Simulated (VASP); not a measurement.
All values below come from PBE GGA, VASP's PBE PAW potentials (set 64) (plane waves; VASP).

The input files of a VASP run:

**KPOINTS**
```
Regular mesh
0
gamma
5 5 1
```

**INCAR**
```
ALGO=Normal
DIPOL=0.5 0.5 0.5
EDIFF=1E-5
EDIFFG=-0.03
ENCUT=400
GGA=PE
IBRION=2
IDIPOL=3
ISIF=2
ISMEAR=1
LASPH=T
LCHARG=F
LDIPOL=T
LMAXMIX=4
LREAL=F
LWAVE=T
NELM=100
NELMIN=4
NSW=50
PREC=Normal
SIGMA=0.1
SYSTEM=Rh16
```

POSCAR:
```
Rh16
1
    5.4076469861     0.0000000000     0.0000000000
    0.0000000000     5.4076469861     0.0000000000
    0.0000000000     0.0000000000    19.8232987992
Rh
16
Direct
  0.2500000000   0.2500000000   0.3553300000
  0.7500000000   0.2500000000   0.3553300000
  0.2500000000   0.7500000000   0.3553300000
  0.7500000000   0.7500000000   0.3553300000
  0.0000000000   0.0000000000   0.4517770000
  0.5000000000   0.0000000000   0.4517770000
  0.0000000000   0.5000000000   0.4517770000
  0.5000000000   0.5000000000   0.4517770000
  0.2500000000   0.2500000000   0.5482230000
  0.7500000000   0.2500000000   0.5482230000
  0.2500000000   0.7500000000   0.5482230000
  0.7500000000   0.7500000000   0.5482230000
  0.0000000000   0.0000000000   0.6446700000
  0.5000000000   0.0000000000   0.6446700000
  0.0000000000   0.5000000000   0.6446700000
  0.5000000000   0.5000000000   0.6446700000
```

POTCAR, in this order: Rh (PBE.64 set). Program: vasp_std.

**Question.** What does the run give for the energy per atom (σ→0), band gap (on the k-mesh)?

**Answer.** 
- energy per atom (σ→0): -6.718 eV/atom
- band gap (on the k-mesh): none (metal, semimetal or under 0.01 eV)

**OSZICAR**
```
...
       N       E                     dE             d eps       ncg     rms          rms(c)
DAV:   1    -0.107484032751E+03   -0.58744E-02   -0.11000E+01  1032   0.954E+00    0.593E-01
DAV:   2    -0.107512769948E+03   -0.28737E-01   -0.12254E-01  1294   0.199E+00    0.152E+00
DAV:   3    -0.107488898171E+03    0.23872E-01   -0.55904E-02  1286   0.160E+00    0.376E-01
DAV:   4    -0.107487822845E+03    0.10753E-02   -0.39841E-03  1180   0.273E-01    0.711E-02
DAV:   5    -0.107487811763E+03    0.11082E-04   -0.35108E-04  1460   0.724E-02    0.278E-02
DAV:   6    -0.107487808758E+03    0.30053E-05   -0.32643E-05   872   0.332E-02
   5 F= -.10748781E+03 E0= -.10748122E+03  d E =-.209581E-01
```

The cell is a thin slab with vacuum, built from Rh (fcc): (100) face.
